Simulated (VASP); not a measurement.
# GaH₂ClO: constrained RPA: how the levels kept from screening move one pair's Coulomb integrals

GaH₂ClO, molecule in box, 5 atoms in the cell. PBE, constrained RPA for the effective Coulomb interaction; PAW potentials O_GW, Ga_d_GW, Cl_GW, H_GW (PBE set).

Room added around the molecule (Å): 8; Target states: HOMO and LUMO; Empty bands asked for: 343; Cutoff of the response function (eV): 80.

## Input

INCAR.step1:
```
ENCUT = 420
PREC = Accurate
ISMEAR = -1
SIGMA = 0.02
LASPH = T
EDIFF = 1E-7
GGA = PE
ALGO = Normal
NELM = 150
LWAVE = T
LCHARG = F
```

INCAR.step2, as INCAR.step1 but for:
```
- NELM = 150
+ NELM = 40
+ NELMIN = 12
+ NBANDS = 357
+ LOPTICS = T
```

INCAR.step3:
```
ENCUT = 420
PREC = Accurate
ISMEAR = -1
SIGMA = 0.02
LASPH = T
GGA = PE
ALGO = CRPA
NBANDS = 360
ENCUTGW = 80
PRECFOCK = Fast
LOCALIZED_BASIS = BLOCH
LWAVE = F
LCHARG = F
NTARGET_STATES = 14 15
```

INCAR.step4, as INCAR.step3 but for:
```
+ NCRPA_BANDS = 14 15
```

INCAR.step5 to INCAR.step6 change the same tag again: NCRPA_BANDS = 13 14 15 16, 12 13 14 15 16 17.

KPOINTS:
```
k-points
0
Gamma
  1 1 1
```

POSCAR:
```
GaH2ClO
1.0
   11.1500000000      0.0000000000      0.0000000000
    0.0000000000     11.2000000000      0.0000000000
    0.0000000000      0.0000000000      9.1300000000
O Ga Cl H
1 1 1 2
Direct
    0.4053946200      0.5691071500      0.4520208100
    0.5509013400      0.5416160700      0.5224589300
    0.5919327400      0.3572678500      0.5617141300
    0.3587668100      0.4978750000      0.4382858700
    0.6412331900      0.6427321500      0.5532037200
```

Commands (each step's output is kept before the next begins):
```
cat potpaw_PBE.64/O_GW/POTCAR potpaw_PBE.64/Ga_d_GW/POTCAR potpaw_PBE.64/Cl_GW/POTCAR potpaw_PBE.64/H_GW/POTCAR > POTCAR
cp INCAR.step1 INCAR
mpirun -np 4 vasp_std > vasp.out
cp INCAR.step2 INCAR
mpirun -np 4 vasp_std > vasp.out
cp INCAR.step3 INCAR
mpirun -np 4 vasp_std > vasp.out
rm WFULL*.tmp
cp INCAR.step4 INCAR
mpirun -np 4 vasp_std > vasp.out
rm WFULL*.tmp
cp INCAR.step5 INCAR
mpirun -np 4 vasp_std > vasp.out
rm WFULL*.tmp
cp INCAR.step6 INCAR
mpirun -np 4 vasp_std > vasp.out
```

## Result

- Smallest screened Coulomb mean in the table (eV): 6.55
- Largest (eV): 6.60

The same integrals with different levels kept from screening:

| Transitions left out of the screening | Number of target states | Screened Coulomb mean (eV) | Screened exchange between states (eV) | Bare exchange between states (eV) |
|---|---|---|---|---|
| nothing | 2 | 6.55 | 0.06 | 0.07 |
| HOMO and LUMO (bands 14 to 15) | 2 | 6.55 | 0.06 | 0.07 |
| HOMO-1 to LUMO+1 (bands 13 to 16) | 2 | 6.58 | 0.06 | 0.07 |
| HOMO-2 to LUMO+2 (bands 12 to 17) | 2 | 6.60 | 0.06 | 0.07 |

Target levels:

| Band | Energy (eV) | Occupation |
|---|---|---|
| 14 | -7.15 | 1.00 |
| 15 | -1.59 | 0.00 |

Limits: another level lies only 0.07 eV from the targets, so small changes of the settings can swap it in.

VASP 6.6.1 took 257 s on 4 cores (Intel Xeon Platinum 8375C @ 2.90GHz (Ice Lake)), a shared host.
